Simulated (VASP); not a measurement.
# SnAu (P1) in VASP: notebook

The runs below take SnAu through single point, molecular dynamics, with PBE.

Program: VASP 6.6.1. These are calculated values, not measurements. Logs are shortened: lines on timing, memory, paths and dates and some standing lists are left out, and cuts for length are marked.

## (1) The crystal as given

The typed cell holds 4 atoms: a = 4.450 Å, b = 4.310 Å, c = 5.586 Å, α = 93.25°, β = 90.22°, γ = 118.24°.

The cell was built by a generator and needn't be a form met in nature.

## (2) Single point, PBE

Input file INCAR:

```
PREC     = Accurate       # precision mode
ENCUT    = 520            # plane-wave cutoff, eV
EDIFF    = 1E-7           # SCF threshold, eV
ISMEAR   = 0              # smearing method
SIGMA    = 0.1            # smearing width, eV
LREAL    = F              # projectors in reciprocal space
LASPH    = T              # aspherical terms in the spheres
NELM     = 100            # most SCF steps
ALGO     = Normal         # electronic algorithm
ISIF     = 2              # what is computed and relaxed
LWAVE    = F              # write WAVECAR
LCHARG   = F              # write CHGCAR
GGA      = PE             # functional
NBANDS   = 33             # bands
```

Input file KPOINTS:

```
regular mesh
0
Gamma
  4 4 3
```

Input file POSCAR:

```
SnAu
1.0
    4.4482880000      0.1080060000     -0.0065130000
   -2.1306080000      3.7440510000     -0.1227620000
   -0.0083200000     -0.1859060000      5.5824430000
Au Sn
2 2
Direct
    0.0917499627      0.0484809659      0.9695101567
    0.9877520738      0.9892703796      0.4993163458
    0.3417154183      0.6588604520      0.3091640379
    0.6558219830      0.3249046066      0.7095797141
```

Potentials or basis: VASP PAW PBE potentials, release 64 (Au, Sn_d).

On the command line:

```bash
$ cat potpaw_PBE.64/Au/POTCAR potpaw_PBE.64/Sn_d/POTCAR > POTCAR
$ mpirun -np 1 vasp_std > vasp.out
```

OUTCAR:

```text
PREC = Accurate
   ENCUT = 520
   EDIFF = 1E-7
   ISMEAR = 0
   LREAL = F
   LASPH = T
   NELM = 100
   ISIF = 2
   GGA = PE

 ion  position               nearest neighbor table
   1  0.092  0.048  0.970-   2 2.64   4 2.69   3 2.90   2 3.00   4 3.06   4 3.11   3 3.13   3 3.56

   2  0.988  0.989  0.499-   1 2.64   3 2.71   4 2.74   3 2.76   3 2.83   4 2.83   4 2.85   1 3.00

   3  0.342  0.659  0.309-   2 2.71   2 2.76   2 2.83   1 2.90   1 3.13   4 3.26   4 3.36   4 3.56
                             1 3.56
   4  0.656  0.325  0.710-   1 2.69   2 2.74   2 2.83   2 2.85   1 3.06   1 3.11   3 3.26   3 3.36
                             3 3.56

  LATTYP: Found a triclinic cell.
 ALAT       =     5.5855438510
 B/A-ratio  =     1.3197477475
 C/A-ratio  =     1.6345705925
 COS(alpha) =     0.0016028922
 COS(beta)  =     0.5564690844
 COS(gamma) =     0.7931088603

  Lattice vectors:

 A1 = (   0.0083200000,   0.1859060000,  -5.5824430000)
 A2 = (   2.3260000000,   4.0379630000,  -5.7117180000)
 A3 = (  -0.1787520000,  -7.4102020000,  -5.3304060000)

Analysis of symmetry for initial positions (statically):
=====================================================================
 Subroutine PRICEL returns:
 Original cell was already a primitive cell.

 Routine SETGRP: Setting up the symmetry group for a
 triclinic supercell.

 Subroutine GETGRP returns: Found  1 space group operations
 (whereof  1 operations were pure point group operations)
 out of a pool of  2 trial point group operations.

The static configuration has the point symmetry C_1 .

Analysis of symmetry for dynamics (positions and initial velocities):
=====================================================================
 Subroutine PRICEL returns:
 Original cell was already a primitive cell.

 Routine SETGRP: Setting up the symmetry group for a
 triclinic supercell.

 Subroutine GETGRP returns: Found  1 space group operations
 (whereof  1 operations were pure point group operations)
 out of a pool of  2 trial point group operations.

The dynamic configuration has the point symmetry C_1 .

 Subroutine INISYM returns: Found  1 space group operations
 (whereof  1 operations are pure point group operations),
 and found     1 'primitive' translations

----------------------------------------------------------------------------------------

                                     Primitive cell

  volume of cell :      94.1539

  direct lattice vectors                    reciprocal lattice vectors
     4.448288000  0.108006000 -0.006513000     0.221744751  0.126335939  0.004537713
    -2.130608000  3.744051000 -0.122762000    -0.006390884  0.263741223  0.008773561
    -0.008320000 -0.185906000  5.582443000     0.000118168  0.005947258  0.179331274

  length of vectors
     4.449603785  4.309579892  5.585543851     0.255249084  0.263964490  0.179429902

  position of ions in fractional coordinates (direct lattice)
     0.091749963  0.048480966  0.969510157
     0.987752074  0.989270380  0.499316346
     0.341715418  0.658860452  0.309164038
     0.655821983  0.324904607  0.709579714

  ion indices of the primitive-cell ions
   primitive index   ion index
                 1           1
                 2           2
                 3           3
                 4           4

----------------------------------------------------------------------------------------

 KPOINTS: regular mesh

Automatic generation of k-mesh.
 Grid dimensions read from file:
 generate k-points for:    4    4    3

 Generating k-lattice:

  Cartesian coordinates                     Fractional coordinates (reciprocal lattice)
     0.055436188  0.031583985  0.001134428     0.250000000 -0.000000000  0.000000000
    -0.001597721  0.065935306  0.002193390     0.000000000  0.250000000 -0.000000000
     0.000039389  0.001982419  0.059777091     0.000000000  0.000000000  0.333333333

  Length of vectors
     0.063812271  0.065991122  0.059809967

  Shift w.r.t. Gamma in fractional coordinates (k-lattice)
     0.000000000  0.000000000  0.000000000

 Subroutine IBZKPT returns following result:
 ===========================================

 Found     26 irreducible k-points:

 Following reciprocal coordinates:
            Coordinates               Weight
  0.000000  0.000000  0.000000      1.000000
  0.250000 -0.000000  0.000000      2.000000
  0.500000 -0.000000  0.000000      1.000000
  0.000000  0.250000  0.000000      2.000000
  0.250000  0.250000  0.000000      2.000000
  0.500000  0.250000  0.000000      2.000000
[... 16 lines left out ...]
 -0.000000 -0.250000  0.333333      2.000000
  0.250000 -0.250000  0.333333      2.000000
 [... further k-points ...]
   k-points           NKPTS =     26   k-points in BZ     NKDIM =     26   number of bands    NBANDS=     33
   number of dos      NEDOS =    301   number of ions     NIONS =      4
   total plane-waves  NPLWV =  48384
   dimension x,y,z NGX =    36 NGY =   32 NGZ =   42
   dimension x,y,z NGXF=    72 NGYF=   64 NGZF=   84
   ions per type =               2   2
   NGX,Y,Z   is equivalent  to a cutoff of  13.45, 12.34, 12.50 a.u.
   NGXF,Y,Z  is equivalent  to a cutoff of  26.90, 24.69, 25.00 a.u.
 SYSTEM =  unknown system
   PREC   = accura    normal or accurate (medium, high low for compatibility)
   ISTART =      0    job   : 0-new  1-cont  2-samecut
   ICHARG =      2    charge: 1-file 2-atom 10-const
   ISPIN  =      1    spin polarized calculation?
   LNONCOLLINEAR =      F non collinear calculations
   LSORBIT =      F    spin-orbit coupling
   LASPH  =      T    aspherical Exc in radial PAW
   ENCUT  =  520.0 eV  38.22 Ry    6.18 a.u.   8.27  8.01 10.39*2*pi/ulx,y,z
   NELM   =    100;   NELMIN=  2; NELMDL= -5     # of ELM steps
   EDIFF  = 0.1E-06   stopping-criterion for ELM
   LREAL  =      F    real-space projection
   EDIFFG = 0.1E-05   stopping-criterion for IOM
   NSW    =      0    number of steps for IOM
   IBRION =     -1    ionic relax: 0-MD 1-quasi-New 2-CG
   NFREE  =      0    steps in history (QN), initial steepest desc. (CG)
   ISIF   =      2    stress and relaxation
   ISYM   =      2    0-nonsym 1-usesym 2-fastsym
   POTIM  = 0.5000    time-step for ionic-motion
   TEBEG  =    0.0;   TEEND  =   0.0 temperature during run
   PSTRESS=    0.0 pullay stress
   NELECT =      50.0000    total number of electrons
   NUPDOWN=      -1.0000    fix difference up-down
   EMIN   =  10.00;   EMAX   =-10.00  energy-range for DOS
   EFERMI =   0.00;   METHOD = LEGACY
   ISMEAR =     0;   SIGMA  =   0.10  broadening in eV -4-tet -1-fermi 0-gaus
   EFERMI_NEDOS =   21; number of points for ismear=-14 and -15
   IALGO  =     38    algorithm
   IMIX   =      4    mixing-type and parameters
     AMIX     =   0.40;   BMIX     =  1.00
     AMIX_MAG =   1.60;   BMIX_MAG =  1.00
  volume/ion in A,a.u.               =      23.54       158.85
  Fermi-wavevector in a.u.,A,eV,Ry     =   1.325721  2.505249 23.912726  1.757536
  Thomas-Fermi vector in A             =   2.455161
   LORBIT       =      0    0 simple, 1 ext, 2 COOP (PROOUT), +10 PAW based schemes
   GGA     = PE    functional components
   LHFCALC =     F    Hartree Fock is set to
   AEXX    =    0.0000 exact exchange contribution
   IVDW    =     0    specifies the selected vdW correction
   LEPSILON=     F    determine dielectric tensor
   LRPA    =     F    only Hartree local field effects (RPA)
 non-spin polarized calculation
 Gauss-broadening in eV      SIGMA  =   0.10
  energy-cutoff  :      520.00
  volume of cell :       94.15
 maximum number of plane-waves:      2560
 NGX is ok and might be reduce to    36
   NGX = 17   NGY = 17   NGZ = 21

 number of electron      50.0000006 magnetization

 Free energy of the ion-electron system (eV)
  ---------------------------------------------------
  ext. energy  EPLUGINS =         0.00000000
  ---------------------------------------------------
  free energy    TOTEN  =       -14.31708894 eV

  energy without entropy =      -14.31047133  energy(sigma->0) =      -14.31378013

 E-fermi :   7.7888     XC(G=0): -10.7776

 val. band max:        7.7780227690   @ k =  -0.0000  -0.2500   0.3333
 cond. band min:       7.8708259616   @ k =   0.0000   0.2500   0.3333
 fundamental gap:      0.0928031926
 Fermi energy:         7.7888180773

 k-point     1 :       0.0000    0.0000    0.0000
  band No.  band energies     occupation
      1     -13.7343      2.00000
      2     -13.7175      2.00000
      3     -13.6991      2.00000
      4     -13.6883      2.00000
      5     -13.6779      2.00000
      6     -13.6489      2.00000
[... 25 lines left out ...]
     32      14.0771      0.00000
     33      14.9451      0.00000

 k-point     2 :       0.2500   -0.0000    0.0000
  band No.  band energies     occupation
      1     -13.7314      2.00000
      2     -13.7074      2.00000
      3     -13.7066      2.00000
      4     -13.6845      2.00000
      5     -13.6738      2.00000
      6     -13.6474      2.00000
[... 25 lines left out ...]
     32      14.4354      0.00000
     33      15.0862      0.00000

 k-point     3 :       0.5000   -0.0000    0.0000
  band No.  band energies     occupation
      1     -13.7286      2.00000
      2     -13.7158      2.00000
      3     -13.6941      2.00000
      4     -13.6799      2.00000
      5     -13.6698      2.00000
      6     -13.6463      2.00000
[... 25 lines left out ...]
     32      14.2426      0.00000
     33      17.2926      0.00000

 k-point     4 :       0.0000    0.2500    0.0000
  band No.  band energies     occupation
      1     -13.7243      2.00000
      2     -13.7131      2.00000
      3     -13.6974      2.00000
      4     -13.6896      2.00000
      5     -13.6753      2.00000
      6     -13.6456      2.00000
[... 673 lines left out ...]
     32      14.9382      0.00000
     33      15.3884      0.00000

 k-point    23 :      -0.0000   -0.2500    0.3333
  band No.  band energies     occupation
      1     -13.7232      2.00000
      2     -13.7114      2.00000
      3     -13.6978      2.00000
      4     -13.6893      2.00000
      5     -13.6727      2.00000
      6     -13.6470      2.00000
[... 25 lines left out ...]
     32      14.9374      0.00000
     33      16.0178      0.00000

 k-point    24 :       0.2500   -0.2500    0.3333
  band No.  band energies     occupation
      1     -13.7252      2.00000
      2     -13.7121      2.00000
      3     -13.6969      2.00000
      4     -13.6893      2.00000
      5     -13.6747      2.00000
      6     -13.6463      2.00000
[... 25 lines left out ...]
     32      14.9587      0.00000
     33      15.8547      0.00000

 [... further k-points ...]
[... 5 lines left out ...]
  --------------------------------------------------------------------------------------
  -------------------------------------------------------------------------------------
  Total        3.9210805      2.3152314      3.1911219      0.6982842      1.0201889     -0.2987332
  in kB       66.7233916     39.3973268     54.3019906     11.8824105     17.3601283     -5.0834178
  external PRESSURE =      53.4742363 kB  Pullay stress =       0.0000000 kB

 VOLUME and BASIS-vectors are now :
 -----------------------------------------------------------------------------
  energy-cutoff  :      520.00
  volume of cell :       94.15
      direct lattice vectors                 reciprocal lattice vectors
     4.448288000  0.108006000 -0.006513000     0.221744751  0.126335939  0.004537713
    -2.130608000  3.744051000 -0.122762000    -0.006390884  0.263741223  0.008773561
    -0.008320000 -0.185906000  5.582443000     0.000118168  0.005947258  0.179331274

 POSITION                                       TOTAL-FORCE (eV/Angst)
 -----------------------------------------------------------------------------------
      0.29677      0.01119      5.40569        -0.310329     -0.312275      1.745466
      2.28190      3.71774      2.65953        -0.051780     -0.154423     -1.224071
      0.11370      2.44624      1.64278        -0.155750     -0.265236     -1.537085
      2.21914      1.15538      3.91703         0.517860      0.731934      1.015690
 -----------------------------------------------------------------------------------
    total drift:                                0.000229      0.000111      0.000132

  FREE ENERGIE OF THE ION-ELECTRON SYSTEM (eV)
  ---------------------------------------------------
  free  energy   TOTEN  =       -14.3170889357 eV

  energy  without entropy=      -14.3104713317  energy(sigma->0) =      -14.31378013
```

It took 2.5 min on 1 thread of AMD EPYC, shared host; peak memory 0.21 GiB.

What came out:

- Free energy: -14.3171 eV
- Pressure: 5.3 GPa
- Largest force: 1.800 eV/Å
- Band gap on the k mesh: none (metal or under the smearing width)

Forces in eV/Å, atoms in the order of the input:
```
Au  -0.310 -0.312  1.745
Au  -0.052 -0.154 -1.224
Sn  -0.156 -0.265 -1.537
Sn   0.518  0.732  1.016
```

Caveat: the k mesh is coarse (spacing up to 0.41 Å⁻¹), so the values aren't converged; forces of over 1 eV/Å show positions far from the minimum, so gaps and moduli don't describe the material at rest. Spin-orbit coupling is left out, which matters for the levels of Au.

(Continued in part 2 of 2.)
